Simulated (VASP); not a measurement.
The system is NbSiN3.

```
Nb Si N
1.0
     2.55382    1.47445    4.74043
    -2.55382    1.47445    4.74043
     0.00000   -2.94890    4.74043
Nb Si N
2 2 6
Direct
  0.35500 0.35500 0.35500
  0.64500 0.64500 0.64500
  0.14600 0.14600 0.14600
  0.85400 0.85400 0.85400
  0.43800 0.77800 0.04900
  0.77800 0.04900 0.43800
  0.04900 0.43800 0.77800
  0.56200 0.22200 0.95100
  0.22200 0.95100 0.56200
  0.95100 0.56200 0.22200
```

The cell was built by a generator and needn't be a form met in nature.

```yaml
Program: VASP 6.6.1
Task: relaxation of cell and atoms
Functional: PBE
Potentials_or_basis: VASP PAW PBE potentials, release 64 (Nb_sv, Si, N)
Cutoff: 520 eV
k_mesh: 3 × 3 × 3
Occupations: gaussian, width 0.15 eV
Spin: no spin polarisation
```

At the start: pressure -16.1 GPa; volume 10.71 Å³/atom.

Task: How do energy, volume and symmetry change on relaxing?

Result: Over 13 steps the energy falls by 83.0 meV/atom and the volume is 10.01 Å³/atom (-6.5 %); space group R-3 (No. 148, to 0.05 Å).

Step by step:
| step | energy change (eV) | largest force (eV/Å) | pressure (GPa) | volume (Å³) |
| --- | --- | --- | --- | --- |
| 1 | 0.0000 | 1.2213 | -16.12 | 107.10 |
| 2 | 0.2272 | 1.1700 | 32.19 | 91.23 |
| 3 | -0.5212 | 1.2878 | 2.40 | 99.45 |
| 4 | -0.5220 | 1.2389 | 3.09 | 99.21 |
| 5 | -0.6970 | 0.6074 | 1.50 | 99.56 |
| 6 | -0.7018 | 0.4507 | 1.29 | 99.62 |
| 7 | -0.7732 | 0.2703 | -1.92 | 100.79 |
| 8 | -0.7904 | 0.2741 | -3.80 | 101.57 |
| 9 | -0.8249 | 0.1429 | 0.58 | 100.13 |
| 10 | -0.8251 | 0.1696 | 0.37 | 100.22 |
| 11 | -0.8251 | 0.1438 | 0.25 | 100.19 |
| 12 | -0.8291 | 0.0941 | 0.21 | 100.14 |
| 13 | -0.8297 | 0.0629 | 0.15 | 100.12 |

Final structure:
```cif
data_structure
_symmetry_space_group_name_H-M 'P 1'
_symmetry_Int_Tables_number 1
_cell_length_a 5.4354
_cell_length_b 5.4354
_cell_length_c 5.4354
_cell_angle_alpha 54.918
_cell_angle_beta 54.918
_cell_angle_gamma 54.918
_cell_volume 100.12
loop_
_atom_site_label
_atom_site_type_symbol
_atom_site_fract_x
_atom_site_fract_y
_atom_site_fract_z
_atom_site_occupancy
Nb1 Nb 0.36828 0.36828 0.36828 1
Nb2 Nb 0.63172 0.63172 0.63172 1
Si1 Si 0.15414 0.15414 0.15414 1
Si2 Si 0.84586 0.84586 0.84586 1
N1 N 0.43977 0.77625 0.05371 1
N2 N 0.77625 0.05371 0.43977 1
N3 N 0.05371 0.43977 0.77625 1
N4 N 0.56023 0.22375 0.94629 1
N5 N 0.22375 0.94629 0.56023 1
N6 N 0.94629 0.56023 0.22375 1
```

Caveat: the k mesh is coarse (spacing up to 0.50 Å⁻¹), so the values aren't converged.

The PBE cell relaxation behind this (10 atoms in its input) took 2.2 min of wall time on one MPI rank of Intel Xeon Platinum 8488C (Sapphire Rapids). The command was `mpirun -np 1 vasp_std > vasp.out`. The host was shared with other jobs.
